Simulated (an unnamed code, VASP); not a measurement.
## TePb: VASP beside the unnamed code

One calculation is typed for both programs; each brings its own data sets. How far apart do they land? The cell is taken from a series of runs on this material, whose earlier steps may have relaxed, scaled, displaced or heated it; both programs get it as it stands.

Main program and level: unnamed code; plane waves, with VASP 6.6.1 beside it; PBEsol.

### Step 1. The starting structure

The structure is cubic, space group Fm-3m (No. 225). Conventional cell: a = 6.460 Å, b = 6.460 Å, c = 6.460 Å, α = 90.00°, β = 90.00°, γ = 90.00°. Nearest to Pb lie 6 Te at 3.23 Å. Te has 6 Pb at 3.23 Å nearest. Farther neighbours and most contacts between anions are not listed.

### Step 2. VASP: relaxation of cell and atoms, PBEsol

The relaxed volume is the usual yardstick between codes: in a stiff, nearly cubic crystal its relative difference is about their pressure difference at one cell divided by the bulk modulus.

Lines of VASP's logs that name or quote its potential files are left out.

The input, INCAR:

```
SYSTEM = TePb
PREC = Accurate
ENCUT = 500
EDIFF = 1E-07
NELM = 120
ISMEAR = -1
SIGMA = 0.02
LREAL = .FALSE.
ALGO = Normal
GGA = PS
NBANDS = 16
LORBIT = 11
LWAVE = .FALSE.
LCHARG = .FALSE.
ISIF = 3
IBRION = 2
NSW = 80
EDIFFG = -0.005
LASPH = .TRUE.
GGA_COMPAT = .FALSE.
NELMIN = 4
EFERMI = MIDGAP
```

The input, POSCAR:

```
TePb
1.0
    0.0000000000      3.2300000000      3.2300000000
    3.2300000000      0.0000000000      3.2300000000
    3.2300000000      3.2300000000      0.0000000000
Pb Te
1 1
Direct
    0.0000000000      0.0000000000      0.0000000000
    0.5000000000      0.5000000000      0.5000000000
```

The input, KPOINTS:

```
Automatic mesh
0
Gamma
8 8 8
0 0 0
```

PAW data sets: Pb_d and Te (PBE family, release 64).

Launch:

```console
$ mpirun -np 1 vasp_std
```

Numbers of over 12 decimals in the logs are rounded to 6 here.

Output:

```text
[banner, memory and clock lines left out]
running    1 mpi-ranks, on    1 nodes
 distrk:  each k-point on    1 cores,    1 groups
 distr:  one band on    1 cores,    1 groups

 POSCAR found type information on POSCAR PbTe
 POSCAR found :  2 types and       2 ions
|                                                                             |
|               ----> ADVICE to this user running VASP <----                  |
|                                                                             |
|     You enforced a specific xc type in the INCAR file but a different       |
|     [... a line on the potential file left out ...]
|     I HOPE YOU KNOW WHAT YOU ARE DOING!                                     |
|                                                                             |

 LDA part: xc-table for (Slater+PW92), standard interpolation
 POSCAR, INCAR and KPOINTS ok, starting setup
 FFT: planning ... GRIDC
 FFT: planning ... GRID_SOFT
 FFT: planning ... GRID
 WAVECAR not read
 entering main loop
       N       E                     dE             d eps       ncg     rms          rms(c)
DAV:   1     0.146936099339E+03    0.14694E+03   -0.90108E+03   928   0.117E+03
DAV:   2     0.113678546584E+01   -0.14580E+03   -0.14238E+03  1008   0.302E+02
DAV:   3    -0.814724530195E+01   -0.92840E+01   -0.92642E+01  1216   0.820E+01
DAV:   4    -0.837084654997E+01   -0.22360E+00   -0.22356E+00  1192   0.151E+01
DAV:   5    -0.837896025074E+01   -0.81137E-02   -0.81136E-02  1336   0.236E+00    0.336E+00
DAV:   6    -0.826413324606E+01    0.11483E+00   -0.26137E-01  1344   0.399E+00    0.208E+00
DAV:   7    -0.825824245569E+01    0.58908E-02   -0.73373E-02  1224   0.147E+00    0.872E-01
DAV:   8    -0.825856828530E+01   -0.32583E-03   -0.81454E-03  1176   0.940E-01    0.110E-01
DAV:   9    -0.825850304159E+01    0.65244E-04   -0.96758E-04  1488   0.314E-01    0.379E-02
DAV:  10    -0.825850815296E+01   -0.51114E-05   -0.84118E-05  1152   0.776E-02    0.212E-02
DAV:  11    -0.825851057428E+01   -0.24213E-05   -0.12511E-05  1288   0.232E-02    0.851E-03
DAV:  12    -0.825851059328E+01   -0.19001E-07   -0.62556E-07  1176   0.925E-03
   1 F= -.82585106E+01 E0= -.82585106E+01  d E =-.825851E+01
 curvature:   0.00 expect dE= 0.000E+00 dE for cont linesearch  0.000E+00
 trial: gam= 0.00000 g(F)=  0.180E-60 g(S)=  0.179E-02 ort = 0.000E+00 (trialstep = 0.100E+01)
 search vector abs. value=  0.179E-02
 bond charge predicted
       N       E                     dE             d eps       ncg     rms          rms(c)
DAV:   1    -0.828276331721E+01   -0.24253E-01   -0.71636E-01  1176   0.135E+01    0.827E-01
DAV:   2    -0.826248108322E+01    0.20282E-01   -0.39567E-02  1192   0.336E+00    0.301E-01
DAV:   3    -0.825902189037E+01    0.34592E-02   -0.14248E-02  1200   0.182E+00    0.592E-02
DAV:   4    -0.825904464516E+01   -0.22755E-04   -0.24237E-04  1024   0.146E-01    0.480E-02
DAV:   5    -0.825905969529E+01   -0.15050E-04   -0.63142E-05  1232   0.749E-02    0.120E-02
DAV:   6    -0.825905860416E+01    0.10911E-05   -0.59813E-06  1224   0.389E-02    0.304E-03
DAV:   7    -0.825905783005E+01    0.77411E-06   -0.31633E-07  1064   0.426E-03    0.556E-04
DAV:   8    -0.825905784068E+01   -0.10626E-07   -0.69927E-09   640   0.683E-04
   2 F= -.82590578E+01 E0= -.82590578E+01  d E =-.547247E-03
 trial-energy change:   -0.000547  1 .order   -0.000552   -0.001785    0.000682
 step:   0.7214(harm=  0.7236)  dis= 0.00000  next Energy=    -8.259153 (dE=-0.642E-03)
 bond charge predicted
       N       E                     dE             d eps       ncg     rms          rms(c)
DAV:   1    -0.826098301826E+01   -0.19252E-02   -0.56253E-02  1184   0.385E+00    0.229E-01
DAV:   2    -0.825942443159E+01    0.15586E-02   -0.30434E-03  1200   0.925E-01    0.842E-02
DAV:   3    -0.825915094599E+01    0.27349E-03   -0.11249E-03  1200   0.510E-01    0.167E-02
DAV:   4    -0.825915058423E+01    0.36176E-06   -0.19019E-05  1048   0.418E-02    0.134E-02
DAV:   5    -0.825914879347E+01    0.17908E-05   -0.48890E-06  1232   0.210E-02    0.365E-03
DAV:   6    -0.825914865887E+01    0.13461E-06   -0.46314E-07  1120   0.108E-02    0.944E-04
DAV:   7    -0.825914886939E+01   -0.21052E-06   -0.23770E-08   584   0.178E-03    0.128E-04
DAV:   8    -0.825914887365E+01   -0.42646E-08   -0.34368E-09   560   0.655E-04
   3 F= -.82591489E+01 E0= -.82591489E+01  d E =-.638280E-03
 curvature:  -0.36 expect dE=-0.339E-07 dE for cont linesearch -0.339E-07
 trial: gam=-0.00720 g(F)=  0.600E-61 g(S)=  0.938E-07 ort = 0.129E-04 (trialstep = 0.944E+00)
 search vector abs. value=  0.105E-09
 reached required accuracy - stopping structural energy minimisation
```

Hardware: 1 MPI rank of Intel Xeon 6975P-C (Granite Rapids), shared host.

From OUTCAR (step 2):

```text
ion  position               nearest neighbor table
   1  0.000  0.000  0.000-   2 3.23   2 3.23   2 3.23   2 3.23   2 3.23   2 3.23
   2  0.500  0.500  0.500-   1 3.23   1 3.23   1 3.23   1 3.23   1 3.23   1 3.23

  LATTYP: Found a face centered cubic cell.
 ALAT       =     6.4600000000

 Subroutine GETGRP returns: Found 48 space group operations
 (whereof 48 operations were pure point group operations)

The static configuration has the point symmetry O_h .

 Found     29 irreducible k-points:

   k-points           NKPTS =     29   k-points in BZ     NKDIM =     29   number of bands    NBANDS=     16

   dimension x,y,z NGX =    36 NGY =   36 NGZ =   36
   dimension x,y,z NGXF=    72 NGYF=   72 NGZF=   72

   ENCUT  =  500.0 eV  36.75 Ry    6.06 a.u.   8.33  8.33  8.33*2*pi/ulx,y,z

   NELECT =      20.0000    total number of electrons

 k-points in reciprocal lattice and weights: Automatic mesh
   0.00000000  0.00000000  0.00000000       0.002
   0.12500000  0.00000000  0.00000000       0.016
   0.25000000  0.00000000  0.00000000       0.016
   0.37500000  0.00000000  0.00000000       0.016
   0.50000000  0.00000000  0.00000000       0.008
   0.12500000  0.12500000  0.00000000       0.012
   0.25000000  0.12500000  0.00000000       0.047
   0.37500000  0.12500000  0.00000000       0.047
   0.50000000  0.12500000  0.00000000       0.047
[...]
-0.37500000  0.50000000  0.12500000       0.023
  -0.25000000  0.50000000  0.25000000       0.012

 average (electrostatic) potential at core
       1 -91.3642       2 -88.0493

 E-fermi :   5.9042

 k-point     1 :       0.0000    0.0000    0.0000
  band No.  band energies     occupation
    ...
      6      -6.5315      2.00000
      7      -0.0129      2.00000
      8       4.2103      2.00000
      9       4.2103      2.00000
     10       4.2103      2.00000
     11       9.6460      0.00000
     12       9.6460      0.00000
     13       9.6460      0.00000
     14      11.3155      0.00000
     15      11.3155      0.00000
    ...

 k-point     2 :       0.1250    0.0000    0.0000
  band No.  band energies     occupation
    ...
      6      -6.3955      2.00000
      7      -0.4615      2.00000
      8       4.2505      2.00000
      9       4.2505      2.00000
     10       4.4597      2.00000
     11       8.8454      0.00000
     12       9.0401      0.00000
     13       9.0401      0.00000
     14      11.1275      0.00000
     15      11.6131      0.00000
    ...

 k-point     3 :       0.2500    0.0000    0.0000
  band No.  band energies     occupation
    ...
      6      -6.0035      2.00000
      7      -1.4631      2.00000
      8       4.3759      2.00000
      9       4.3759      2.00000
     10       4.9123      2.00000
     11       7.6469      0.00000
     12       7.9987      0.00000
     13       7.9987      0.00000
     14      11.4362      0.00000
     15      12.4194      0.00000
    ...

  Total       -0.0011387     -0.0011387     -0.0011387      0.0000000      0.0000000      0.0000000
  in kB       -0.0272917     -0.0272917     -0.0272917      0.0000000      0.0000000      0.0000000
  external PRESSURE =      -0.0272917 kB  Pullay stress =       0.0000000 kB

  energy-cutoff  :      500.00
  volume of cell :       66.85
      direct lattice vectors                 reciprocal lattice vectors
    -0.000000000  3.221171179  3.221171179    -0.155223045  0.155223045  0.155223045
     3.221171179 -0.000000000  3.221171179     0.155223045 -0.155223045  0.155223045
     3.221171179  3.221171179 -0.000000000     0.155223045  0.155223045 -0.155223045

 POSITION                                       TOTAL-FORCE (eV/Angst)
 -----------------------------------------------------------------------------------
      0.00000     -0.00000      0.00000         0.000000     -0.000000      0.000000
      3.22117      3.22117      3.22117         0.000000      0.000000     -0.000000
 -----------------------------------------------------------------------------------
    total drift:                               -0.000000      0.000000      0.000000

  FREE ENERGIE OF THE ION-ELECTRON SYSTEM (eV)
  ---------------------------------------------------
  free  energy   TOTEN  =        -8.2591488737 eV

  energy  without entropy=       -8.2591488727  energy(sigma->0) =       -8.25914887

 reached required accuracy - stopping structural energy minimisation

 total charge
# of ion       s       p       d       tot
------------------------------------------
    1        1.448   0.588   9.831  11.868
    2        1.376   1.988   0.019   3.384
--------------------------------------------------
tot          2.825   2.577   9.851  15.252

[... 3 further parts left out ...]
```

CONTCAR:

```
TePb
   1.00000000000000
    -0.0000000000000000    3.2211711789617423    3.2211711789617423
     3.2211711789617423   -0.0000000000000000    3.2211711789617423
     3.2211711789617423    3.2211711789617423   -0.0000000000000000
  Pb              Te
     1     1
Direct
     0.0000000000000000    0.0000000000000000    0.0000000000000000
     0.5000000000000000    0.5000000000000000    0.5000000000000000
```

### Step 3. The unnamed code: relaxation of cell and atoms, PBEsol

The unnamed code runs on its PAW soft_1 files.

The same cell, functional, mesh and smearing now go to the unnamed code.

The input, input.yaml:

```yaml
crystal:
  lattice:
    - [0.0, 3.23, 3.23]
    - [3.23, 0.0, 3.23]
    - [3.23, 3.23, 0.0]
  atoms:
    - { symbol: Pb, position: [0.0, 0.0, 0.0] }
    - { symbol: Te, position: [0.5, 0.5, 0.5] }
kpoints:
  mp_grid: { grid: [8, 8, 8] }
scf:
  occupations: { method: fermi_dirac, width: 0.02 }
hamiltonian:
  xc: pbesol
  pseudopotentials: { kind: paw, paw: { folder: soft_1 }, xc_functional: pbe }
basis:
  ecutwfc: 600
output:
  forces: true
  stress: true
  write_density: true
  write_potential: true
  elf: true
  volumetric_format: npy
relax:
  f_tol: 0.005
  max_steps: 70
  cell: { stress_tol: 0.02, p_target: 0 }
```

Launch:

```console
$ dft run input.yaml --threads 8 --pin off --max-ram 18432MiB --backend cpu --events-out ev --progress --plain --runs-dir out
```

Output:

```text
Engine: dft, aarch64-unknown-linux-gnu
Pseudopotentials: kind: paw
Pseudopotential: Pb, paw, valence charge 14, recommended cutoff 420 eV (normal), soft_1/Pb.paw
Pseudopotential: Te, paw, valence charge 16, recommended cutoff 420 eV (normal), soft_1/Te.paw
Functional definition: PBEsol
  exchange = pbesol_x
  correlation = pbesol_c
Crystal: 2 atoms, lattice volume = 67.397 Å³
Basis set: ecut = 600 eV, 2229 PW (Γ), exchange–correlation on 80×80×80 points (8 copies of the dense FFT grid, shifted against one another)
Bands: 19, of which v1, the nominal top of the filled ones, is band 15 counted from 1 (14 counted from 0)
Symmetry: 48 space group operations
Space group: Fm-3m (ITA 225), of the structure as read, at distance tolerance 4.1e-5 Å
k-points: 29 of 512
Non-local potential: Pb, projectors of the file, l = 0: 2, l = 1: 2, l = 2: 2, l = 3: 1
Non-local potential: Te, projectors of the file, l = 0: 2, l = 1: 2, l = 2: 2, l = 3: 1
PAW form: soft (Blöchl's): semilocal exchange-correlation on the pseudo side does not see the compensation charge
PAW frozen core: Pb, regenerated for the run's functional, and the local potential with it (the file was generated under x = pbe(κ = 0.804, μ = 0.219515), c = pbe(β = 0.066725))
PAW frozen core: Te, regenerated for the run's functional, and the local potential with it (the file was generated under x = pbe(κ = 0.804, μ = 0.219515), c = pbe(β = 0.066725))
PAW one-centre angular grid: Pb, 590 points (default); XC on 64 Gauss nodes
PAW one-centre angular grid: Te, 590 points (default); XC on 64 Gauss nodes
Initial density: superposition of atomic densities (chi_scale 0.1, normalization cell, long waves kept (reshape's long-wave potential 0.00 eV rms))
Initial wavefunctions: pseudopotential atomic-orbital guess
Functional: x = pbesol(κ = 0.804, μ = 0.123457), c = pbesol(β = 0.046)
SCF iter   1: F=—  HF=-18659.885707 eV  |F-HF|=—  |Δ(HF+E_count)|=         —  Δρ=2.47e-2  dr2=1.16e0  ethr=3.10e-3  ⟨swp⟩=8.0  Hψ=3258  notcnv=0
preconditioner: auto → none  [insulator: Δε(μ)=0.919 eV  Ē_g=14.179 eV  σ=0.020 eV  W_gap=1.00  n_scr=14 (ndim 8)  ℏωp=20.2 eV  f_vac=0.000  D(μ)=0.00/eV (n_scr^D=0)  ε∞_Penn≈3.0]
SCF iter   2: F=—  HF=-18659.535401 eV  |F-HF|=—  |Δ(HF+E_count)|=   3.50e-1  Δρ=8.75e-3  dr2=9.00e-2  ethr=3.10e-3  ⟨swp⟩=3.7  Hψ=1259  notcnv=0
SCF iter   3: F=—  HF=-18659.501585 eV  |F-HF|=—  |Δ(HF+E_count)|=   3.38e-2  Δρ=3.31e-3  dr2=5.74e-3  ethr=3.00e-4  ⟨swp⟩=3.0  Hψ=1356  notcnv=0
SCF iter   4: F=—  HF=-18659.501124 eV  |F-HF|=—  |Δ(HF+E_count)|=   4.61e-4  Δρ=6.45e-4  dr2=2.35e-4  ethr=1.91e-5  ⟨swp⟩=3.0  Hψ=930  notcnv=0
SCF iter   5: F=—  HF=-18659.501128 eV  |F-HF|=—  |Δ(HF+E_count)|=   4.22e-6  Δρ=8.57e-5  dr2=5.44e-6  ethr=7.82e-7  ⟨swp⟩=2.8  Hψ=948  notcnv=0
SCF iter   6: F=—  HF=-18659.501128 eV  |F-HF|=—  |Δ(HF+E_count)|=   3.80e-7  Δρ=1.93e-5  dr2=1.45e-7  ethr=1.81e-8  ⟨swp⟩=2.0  Hψ=848  notcnv=0
SCF iter   7: F=-18659.501128 eV  HF=-18659.501128 eV  |F-HF|=1.73e-9  |Δ(HF+E_count)|=   1.43e-7  Δρ=3.50e-6  dr2=6.32e-9  ethr=3.33e-10  ⟨swp⟩=9.0  Hψ=3385  notcnv=0
SCF 1 converged in 7 iterations: F = -18659.501128 eV  dr2 = 6.32e-9
  greatest PAW one-centre occupation: 0.998 electrons in one spin orbital (limit 2), on the Te atom at site 1 (counted from 0), in its partial waves of l = 2
relax step   1: F+E_penalty+E_count = -18659.50112848 eV  Δ(F+E_penalty+E_count) = +0.000e0 eV  max|allowed force component| = 7.731e-29 eV/Å  Δτ_max = 0.0000 Å  P = -0.340 GPa  Ω = 67.397 Å³  (7 SCF iters, dr2 threshold 1.00e-7 eV, accepted)
[...]
relax step   2: F+E_penalty+E_count = -18659.50163865 eV  Δ(F+E_penalty+E_count) = -5.102e-4 eV  max|allowed force component| = 7.494e-30 eV/Å  Δτ_max = 0.0000 Å  P = +0.112 GPa  Ω = 66.714 Å³  energy of the carried Pulay correction = +1.498e-5 eV  (4 SCF iters, dr2 threshold 2.00e-7 eV, accepted)
[...]
relax step   3: F+E_penalty+E_count = -18659.50169260 eV  Δ(F+E_penalty+E_count) = -5.395e-5 eV  max|allowed force component| = 9.598e-30 eV/Å  Δτ_max = 0.0000 Å  P = -0.002 GPa  Ω = 66.882 Å³  energy of the carried Pulay correction = +1.127e-5 eV  (4 SCF iters, dr2 threshold 3.15e-8 eV, accepted)
[...]
relax step   4: F+E_penalty+E_count = -18659.50168202 eV  Δ(F+E_penalty+E_count) = +1.058e-5 eV  max|allowed force component| = 1.157e-29 eV/Å  Δτ_max = 0.0000 Å  P = -0.002 GPa  Ω = 66.882 Å³  stress off target by 1.73e-3 GPa  SCF on the basis re-selected at this cell (its energy is not comparable with the rows above)  (10 SCF iters)
basis re-selected at this cell: Δ(F+E_penalty+E_count) = +1.058e-5 eV, ΔP = +0.000 GPa vs the last step (what re-selecting the basis moved, of the pressure what is left beyond the Pulay correction that the steps carried, after the strain that the cell walked since its last selection, with what the two solves' SCF thresholds leave and, on support functions, any second-order correction that the steps lacked; it is no m [...]
SCF converged after 10 iterations
Free energy (F): -18659.501682 eV
Harris-Foulkes:  -18659.501682 eV  (|F-HF|=1.09e-11)
Internal energy: -18659.501682 eV  (E = F + TS)
E sigma→0 (E₀):  -18659.501682 eV
Fermi energy:    9.078412 eV
--- Per-component energies (eV) ---
  E_band       = -314.354143
  E_kinetic    = 465.085706
  E_local      = -2706.532862  (includes V_loc(G=0)·N_el)
  E_nonlocal   = 375.843141
  E_hartree    = 1228.483535
  E_xc         = -326.235090
  E_vxc        = -240.557422  (∫ρ·V_xc dr)
  E_paw        = -14835.478398  (= ΣΔE_a)
  E_vpaw       = -665.159775  (= ΣTr[D̂ρ^β])
  E_aug_tail   = -0.000001  (compensation charges beyond the density's cutoff)
  E_ewald      = -2861.104694
  E_core_change = 0.436981  (= ΣΔE_core)
  E_smearing   = -0.000000  (= −TS)
  E_closure    = 0.000000  (closes the sum)
  Σ components = -18659.501682   (vs F -18659.501682, Δ=0.00e0)
--- Forces (eV/Å), atoms counted from 1 ---
  atom   1  Pb    -0.00000000     0.00000000    -0.00000000
  atom   2  Te     0.00000000    -0.00000000    -0.00000000
  max |Σ_I F_I| component: 2.10e-29 eV/Å
--- Stress (GPa, compression-positive) ---
       -0.001735      -0.000000      -0.000000
       -0.000000      -0.001735      -0.000000
       -0.000000      -0.000000      -0.001735
  P = ⅓ Tr σ = -0.0017 GPa (-0.017 kbar)
--- Band table (eV; the first three rows and the last of 29) ---
  k-point 0: bands = [... 11 lower, 3.1523, 7.3864, 7.3864, 7.3864, 12.8234, 12.8234, 12.8234, 14.5154]
  k-point 1: bands = [... 11 lower, 2.7062, 7.4264, 7.4264, 7.6342, 12.0226, 12.2199, 12.2199, 14.3173]
  k-point 2: bands = [... 11 lower, 1.7093, 7.5514, 7.5514, 8.0852, 10.8233, 11.1798, 11.1798, 14.6212]
  k-point 28: bands = [... 11 lower, 0.7270, 4.8926, 4.8926, 8.3962, 10.3869, 13.9363, 13.9363, 15.5969]
--- Relaxed structure (3 steps of the walk, 3 accepted, 1 SCFs on fresh bases) ---
  F+E_penalty+E_count = -18659.50168202 eV   max|allowed force component| = 1.157e-29 eV/Å   (the final SCF, on the basis selected at the relaxed cell)
  cell:  # Å, volume = 66.8818 Å³
    - [0, 3.221756, 3.221756]
    - [3.221756, 0, 3.221756]
    - [3.221756, 3.221756, 0]
  atoms:
    - { symbol: Pb, position: [0, 0, 0] }
    - { symbol: Te, position: [0.5, 0.5, 0.5] }
```

Elapsed: 2.7 s, on 8 threads of Arm Neoverse V1, shared host; peak memory 0.49 GiB.

### Step 4. Side by side

Known differences besides the potentials themselves: the data sets hold 30 valence electrons in the unnamed code (on its PAW soft_1 files) and 20 in VASP; the cutoff is 600 eV in the unnamed code and 500 eV in VASP; the unnamed code makes its cores anew for this functional, VASP keeps those of its PBE data sets; the unnamed code adds a Pulay correction to the stress that steers its cell, VASP none. Total energies have different zeros and are not compared.

Compared:

| quantity | unnamed code | VASP | difference |
| --- | --- | --- | --- |
| volume (Å³) | 66.88 | 66.85 | +0.05 % |
| edge a after relaxation, in the typed setting (Å) | 4.556 | 4.555 | +0.02 % |

### Step 5. Results

```yaml
difference_in_volume_relaxation_of_cell_and_atoms_pbesol: 0.054 %
```

The difference in volume is 0.054 % (relaxation of cell and atoms, PBEsol), within the 1.2 % picked in this series as the mark of a large difference, as far as the stopping tolerances let one tell. The data sets hold unlike numbers of valence electrons (30 in the unnamed code and 20 in VASP), so part of the differences may come from the potentials. How closely two codes agree says nothing of how well the functional describes the real material.

[Lines on the potential files, build, host, timing and source positions are cut from VASP's logs without a mark.]

[Logs are printed without paths, hosts, clocks, repeated set-up lines and the standing remarks that a program may print on its own settings, such as how far it seeks lower states.]

[Hosts, paths, dates, database ids (printed as entryN), source tags and the programs' standing remarks are cut or masked in the printed files.]

[VASP runs that did not converge can be left out without a line of their own.]
